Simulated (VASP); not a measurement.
# Fe2RuO4 (Fd-3m) in VASP: single point with r2SCAN

Aim: the single point of Fe2RuO4 with r2SCAN.

All numbers are computed with VASP 6.6.1; they aren't measurements. Logs are shortened: lines on timing, memory, paths and dates and some standing lists are left out, and cuts for length are marked.

### 1 Starting point

Symmetry: Fd-3m, No. 227, cubic system. Conventional cell: a = 7.984 Å, b = 7.984 Å, c = 7.984 Å, α = 90.00°, β = 90.00°, γ = 90.00°. Around Fe (site symmetry -3m) lie 6 O at 2.05 Å. Ru (site symmetry -43m) has 4 O at 1.64 Å as nearest neighbours. Around O (site symmetry 3m) lie 1 Ru at 1.64 Å.

The cell was built by a generator and needn't be a form met in nature.

### 2 Single point, r2SCAN

Input file POSCAR:

```
Fe2RuO4
1.0
    0.0000000000      3.9921320000      3.9921320000
    3.9921320000      0.0000000000      3.9921320000
    3.9921320000      3.9921320000      0.0000000000
Fe Ru O
4 2 8
Direct
    0.5000000000      0.5000000000      0.5000000000
    0.0000000000      0.5000000000      0.5000000000
    0.5000000000      0.5000000000      0.0000000000
    0.5000000000      0.0000000000      0.5000000000
    0.1250000000      0.1250000000      0.1250000000
    0.8750000000      0.8750000000      0.8750000000
    0.2435000000      0.2435000000      0.2435000000
    0.2305000000      0.7565000000      0.7565000000
    0.2435000000      0.2435000000      0.7695000000
    0.7565000000      0.2305000000      0.7565000000
    0.7695000000      0.2435000000      0.2435000000
    0.7565000000      0.7565000000      0.7565000000
    0.2435000000      0.7695000000      0.2435000000
    0.7565000000      0.7565000000      0.2305000000
```

Input file INCAR.step1:

```
PREC     = Accurate       # precision mode
ENCUT    = 520            # plane-wave cutoff, eV
ISMEAR   = -1             # smearing method
SIGMA    = 0.0471         # smearing width, eV
LREAL    = False          # projectors in reciprocal space
LASPH    = True           # aspherical terms in the spheres
NELM     = 100            # most SCF steps
NBANDS   = 67             # bands
GGA      = PE             # functional
ALGO     = Normal         # electronic algorithm
EDIFF    = 1E-4           # SCF threshold, eV
LWAVE    = True           # write WAVECAR
LCHARG   = False          # write CHGCAR
```

Input file INCAR.step2:

```
PREC     = Accurate       # precision mode
ENCUT    = 520            # plane-wave cutoff, eV
EDIFF    = 1E-7           # SCF threshold, eV
ISMEAR   = -1             # smearing method
SIGMA    = 0.0471         # smearing width, eV
LREAL    = False          # projectors in reciprocal space
LASPH    = True           # aspherical terms in the spheres
NELM     = 100            # most SCF steps
ALGO     = Normal         # electronic algorithm
ISIF     = 2              # what is computed and relaxed
LWAVE    = False          # write WAVECAR
LCHARG   = False          # write CHGCAR
METAGGA  = R2SCAN         # meta-GGA
LMIXTAU  = True         
NBANDS   = 67             # bands
ISTART   = 1
```

Input file KPOINTS:

```
regular mesh
0
Gamma
  7 7 7
```

Potentials or basis: VASP PAW PBE potentials, release 64 (Fe, Ru_pv, O).

On the command line:

```console
$ cat potpaw_PBE.64/Fe/POTCAR potpaw_PBE.64/Ru_pv/POTCAR potpaw_PBE.64/O/POTCAR > POTCAR
$ cp INCAR.step1 INCAR
$ mpirun -np 1 vasp_std > vasp.out
$ cp INCAR.step2 INCAR
$ mpirun -np 1 vasp_std > vasp.out
```

OUTCAR:

```text
PREC = Accurate
   ENCUT = 520
   EDIFF = 1E-7
   ISMEAR = -1
   LREAL = False
   LASPH = True
   NELM = 100
   ISIF = 2
   METAGGA = R2SCAN
   ISTART = 1

 ion  position               nearest neighbor table
   1  0.500  0.500  0.500-   9 2.05  14 2.05  10 2.05  11 2.05  13 2.05   8 2.05   2 2.82   3 2.82
                             4 2.82   3 2.82   4 2.82   2 2.82
   2  0.000  0.500  0.500-   9 2.05  10 2.05  13 2.05  14 2.05   7 2.05  12 2.05   1 2.82   3 2.82
                             4 2.82   1 2.82   3 2.82   4 2.82
   3  0.500  0.500  0.000-   8 2.05  10 2.05  11 2.05  13 2.05  12 2.05   7 2.05   1 2.82   1 2.82
                             2 2.82   4 2.82   4 2.82   2 2.82
   4  0.500  0.000  0.500-   8 2.05   9 2.05  11 2.05  14 2.05  12 2.05   7 2.05   1 2.82   3 2.82
                             1 2.82   2 2.82   3 2.82   2 2.82
   5  0.125  0.125  0.125-   7 1.64   9 1.64  11 1.64  13 1.64
   6  0.875  0.875  0.875-  12 1.64  10 1.64   8 1.64  14 1.64
   7  0.243  0.243  0.243-   5 1.64   3 2.05   4 2.05   2 2.05
   8  0.230  0.757  0.757-   6 1.64   4 2.05   3 2.05   1 2.05
   9  0.243  0.243  0.770-   5 1.64   4 2.05   2 2.05   1 2.05
  10  0.757  0.230  0.757-   6 1.64   3 2.05   2 2.05   1 2.05
  11  0.770  0.243  0.243-   5 1.64   4 2.05   3 2.05   1 2.05
  12  0.757  0.757  0.757-   6 1.64   3 2.05   4 2.05   2 2.05
  13  0.243  0.770  0.243-   5 1.64   3 2.05   2 2.05   1 2.05
  14  0.757  0.757  0.230-   6 1.64   4 2.05   2 2.05   1 2.05

  LATTYP: Found a face centered cubic cell.
 ALAT       =     7.9842640000

  Lattice vectors:

 A1 = (   0.0000000000,   3.9921320000,   3.9921320000)
 A2 = (   3.9921320000,   0.0000000000,   3.9921320000)
 A3 = (   3.9921320000,   3.9921320000,   0.0000000000)

Analysis of symmetry for initial positions (statically):
=====================================================================
 Subroutine PRICEL returns:
 Original cell was already a primitive cell.

 Routine SETGRP: Setting up the symmetry group for a
 face centered cubic supercell.

 Subroutine GETGRP returns: Found 48 space group operations
 (whereof 12 operations were pure point group operations)
 out of a pool of 48 trial point group operations.

The static configuration has the point symmetry D_3d.
 The point group associated with its full space group is O_h .

Analysis of symmetry for dynamics (positions and initial velocities):
=====================================================================
 Subroutine PRICEL returns:
 Original cell was already a primitive cell.

 Routine SETGRP: Setting up the symmetry group for a
 face centered cubic supercell.

 Subroutine GETGRP returns: Found 48 space group operations
 (whereof 12 operations were pure point group operations)
 out of a pool of 48 trial point group operations.

The dynamic configuration has the point symmetry D_3d.
 The point group associated with its full space group is O_h .

 Subroutine INISYM returns: Found 48 space group operations
 (whereof 12 operations are pure point group operations),
 and found     1 'primitive' translations

----------------------------------------------------------------------------------------

                                     Primitive cell

  volume of cell :     127.2462

  direct lattice vectors                    reciprocal lattice vectors
     0.000000000  3.992132000  3.992132000    -0.125246360  0.125246360  0.125246360
     3.992132000  0.000000000  3.992132000     0.125246360 -0.125246360  0.125246360
     3.992132000  3.992132000  0.000000000     0.125246360  0.125246360 -0.125246360

  length of vectors
     5.645727217  5.645727217  5.645727217     0.216933058  0.216933058  0.216933058

  position of ions in fractional coordinates (direct lattice)
     0.500000000  0.500000000  0.500000000
     0.000000000  0.500000000  0.500000000
     0.500000000  0.500000000  0.000000000
     0.500000000  0.000000000  0.500000000
     0.125000000  0.125000000  0.125000000
     0.875000000  0.875000000  0.875000000
     0.243500000  0.243500000  0.243500000
[... 31 lines left out ...]
 generate k-points for:    7    7    7

 Generating k-lattice:

  Cartesian coordinates                     Fractional coordinates (reciprocal lattice)
    -0.017892337  0.017892337  0.017892337     0.142857143  0.000000000  0.000000000
     0.017892337 -0.017892337  0.017892337     0.000000000  0.142857143  0.000000000
     0.017892337  0.017892337 -0.017892337     0.000000000  0.000000000  0.142857143

  Length of vectors
     0.030990437  0.030990437  0.030990437

  Shift w.r.t. Gamma in fractional coordinates (k-lattice)
     0.000000000  0.000000000  0.000000000

 Subroutine IBZKPT returns following result:
 ===========================================

 Found     20 irreducible k-points:

 Following reciprocal coordinates:
            Coordinates               Weight
  0.000000  0.000000  0.000000      1.000000
  0.142857  0.000000  0.000000      8.000000
  0.285714  0.000000  0.000000      8.000000
  0.428571  0.000000  0.000000      8.000000
  0.142857  0.142857  0.000000      6.000000
  0.285714  0.142857  0.000000     24.000000
[... 12 lines left out ...]
 -0.428571  0.428571  0.142857     24.000000
 -0.285714  0.428571  0.142857     24.000000
   k-points           NKPTS =     20   k-points in BZ     NKDIM =     20   number of bands    NBANDS=     67
   number of dos      NEDOS =    301   number of ions     NIONS =     14
   total plane-waves  NPLWV =  74088
   dimension x,y,z NGX =    42 NGY =   42 NGZ =   42
   dimension x,y,z NGXF=    84 NGYF=   84 NGZF=   84
   ions per type =               4   2   8
   NGX,Y,Z   is equivalent  to a cutoff of  12.37, 12.37, 12.37 a.u.
   NGXF,Y,Z  is equivalent  to a cutoff of  24.73, 24.73, 24.73 a.u.
 SYSTEM =  unknown system
   PREC   = accura    normal or accurate (medium, high low for compatibility)
   ISTART =      1    job   : 0-new  1-cont  2-samecut
   ICHARG =      0    charge: 1-file 2-atom 10-const
   ISPIN  =      1    spin polarized calculation?
   LNONCOLLINEAR =      F non collinear calculations
   LSORBIT =      F    spin-orbit coupling
   LASPH  =      T    aspherical Exc in radial PAW
   ENCUT  =  520.0 eV  38.22 Ry    6.18 a.u.  10.50 10.50 10.50*2*pi/ulx,y,z
   NELM   =    100;   NELMIN=  2; NELMDL=  0     # of ELM steps
   EDIFF  = 0.1E-06   stopping-criterion for ELM
   LREAL  =      F    real-space projection
   EDIFFG = 0.1E-05   stopping-criterion for IOM
   NSW    =      0    number of steps for IOM
   IBRION =     -1    ionic relax: 0-MD 1-quasi-New 2-CG
   NFREE  =      0    steps in history (QN), initial steepest desc. (CG)
   ISIF   =      2    stress and relaxation
   ISYM   =      2    0-nonsym 1-usesym 2-fastsym
   POTIM  = 0.5000    time-step for ionic-motion
   TEBEG  =    0.0;   TEEND  =   0.0 temperature during run
   PSTRESS=    0.0 pullay stress
   NELECT =     108.0000    total number of electrons
   NUPDOWN=      -1.0000    fix difference up-down
   EMIN   =  10.00;   EMAX   =-10.00  energy-range for DOS
   EFERMI =   0.00;   METHOD = LEGACY
   ISMEAR =    -1;   SIGMA  =   0.05  broadening in eV -4-tet -1-fermi 0-gaus
   EFERMI_NEDOS =   21; number of points for ismear=-14 and -15
   IALGO  =     38    algorithm
   IMIX   =      4    mixing-type and parameters
     AMIX     =   0.40;   BMIX     =  1.00
     AMIX_MAG =   1.60;   BMIX_MAG =  1.00
  volume/ion in A,a.u.               =       9.09        61.34
  Fermi-wavevector in a.u.,A,eV,Ry     =   1.550010  2.929094 32.688422  2.402531
  Thomas-Fermi vector in A             =   2.654735
   LORBIT       =      0    0 simple, 1 ext, 2 COOP (PROOUT), +10 PAW based schemes
   METAGGA = R2SCAN    functional components
   LHFCALC =     F    Hartree Fock is set to
   AEXX    =    0.0000 exact exchange contribution
   IVDW    =     0    specifies the selected vdW correction
   LEPSILON=     F    determine dielectric tensor
   LRPA    =     F    only Hartree local field effects (RPA)
 non-spin polarized calculation
  energy-cutoff  :      520.00
  volume of cell :      127.25
 maximum number of plane-waves:      3479
 NGX is ok and might be reduce to    42
   NGX = 21   NGY = 21   NGZ = 21

 number of electron     108.0000009 magnetization

 Free energy of the ion-electron system (eV)
  ---------------------------------------------------
  ext. energy  EPLUGINS =         0.00000000
  ---------------------------------------------------
  free energy    TOTEN  =      -155.95502636 eV

  energy without entropy =     -155.93581482  energy(sigma->0) =     -155.94542059

 E-fermi :   8.8606     XC(G=0): -13.4492

 val. band max:        8.7595034545   @ k =   0.4286   0.2857   0.0000
 cond. band min:       8.9643969820   @ k =   0.4286   0.2857   0.0000
 fundamental gap:      0.2048935275
 Fermi energy:         8.8606441181

 k-point     1 :       0.0000    0.0000    0.0000
  band No.  band energies     occupation
      1     -38.6878      2.00000
      2     -38.6878      2.00000
      3     -38.6878      2.00000
      4     -38.6712      2.00000
      5     -38.6712      2.00000
      6     -38.6712      2.00000
[... 1369 lines left out ...]
     65      11.4979      0.00000
     66      11.6964      0.00000
 [bands above 66 left out]

------------------------ aborting loop because EDIFF is reached ----------------------------------------

  FORCE on cell =-STRESS in cart. coord.  units (eV):
  Direction    XX          YY          ZZ          XY          YZ          ZX
  --------------------------------------------------------------------------------------
  -------------------------------------------------------------------------------------
  Total       51.3810115     51.3810115     51.3810115     -0.0000000     -0.0000000      0.0000000
  in kB      646.9467831    646.9467831    646.9467831     -0.0000000     -0.0000000      0.0000000
  external PRESSURE =     646.9467831 kB  Pullay stress =       0.0000000 kB

 VOLUME and BASIS-vectors are now :
 -----------------------------------------------------------------------------
  energy-cutoff  :      520.00
  volume of cell :      127.25
      direct lattice vectors                 reciprocal lattice vectors
     0.000000000  3.992132000  3.992132000    -0.125246360  0.125246360  0.125246360
     3.992132000  0.000000000  3.992132000     0.125246360 -0.125246360  0.125246360
     3.992132000  3.992132000  0.000000000     0.125246360  0.125246360 -0.125246360

 POSITION                                       TOTAL-FORCE (eV/Angst)
 -----------------------------------------------------------------------------------
      3.99213      3.99213      3.99213         0.000000      0.000000     -0.000000
      3.99213      1.99607      1.99607         0.000000      0.000000     -0.000000
      1.99607      1.99607      3.99213         0.000000      0.000000     -0.000000
      1.99607      3.99213      1.99607         0.000000      0.000000     -0.000000
      0.99803      0.99803      0.99803         0.000000      0.000000     -0.000000
      6.98623      6.98623      6.98623         0.000000      0.000000     -0.000000
      1.94417      1.94417      1.94417         7.302457      7.302457      7.302457
      6.04010      3.94023      3.94023        -7.302457      7.302457      7.302457
      4.04403      4.04403      1.94417        -7.302457     -7.302457      7.302457
      3.94023      6.04010      3.94023         7.302457     -7.302457      7.302457
      1.94417      4.04403      4.04403         7.302457     -7.302457     -7.302457
      6.04010      6.04010      6.04010        -7.302457     -7.302457     -7.302457
      4.04403      1.94417      4.04403        -7.302457      7.302457     -7.302457
      3.94023      3.94023      6.04010         7.302457      7.302457     -7.302457
 -----------------------------------------------------------------------------------
    total drift:                                0.000000      0.000000     -0.000000

  FREE ENERGIE OF THE ION-ELECTRON SYSTEM (eV)
  ---------------------------------------------------
  free  energy   TOTEN  =      -155.9550263580 eV

  energy  without entropy=     -155.9358148241  energy(sigma->0) =     -155.94542059
```

It took 16 min on 1 thread of AMD EPYC 7R43 (Zen 3), shared host; peak memory 0.33 GiB.

Results:

```
Free energy            : -155.9550 eV
Pressure               : 64.7 GPa
Largest force          : 12.648 eV/Å
Band gap on the k mesh : 0.20 eV, direct
```

Forces in eV/Å, atoms in the order of the input:
```
Fe   0.000  0.000  0.000
Fe   0.000  0.000  0.000
Fe   0.000  0.000  0.000
Fe   0.000  0.000  0.000
Ru   0.000  0.000  0.000
Ru   0.000  0.000  0.000
O    7.302  7.302  7.302
O   -7.302  7.302  7.302
O   -7.302 -7.302  7.302
O    7.302 -7.302  7.302
O    7.302 -7.302 -7.302
O   -7.302 -7.302 -7.302
O   -7.302  7.302 -7.302
O    7.302  7.302 -7.302
```

Caveat: the pressure on the cell as given is tens of GPa; the PAW data sets were made with another functional, which shifts forces and pressure a little; an odd mesh through Γ misses points on the zone boundary, where band edges often lie.
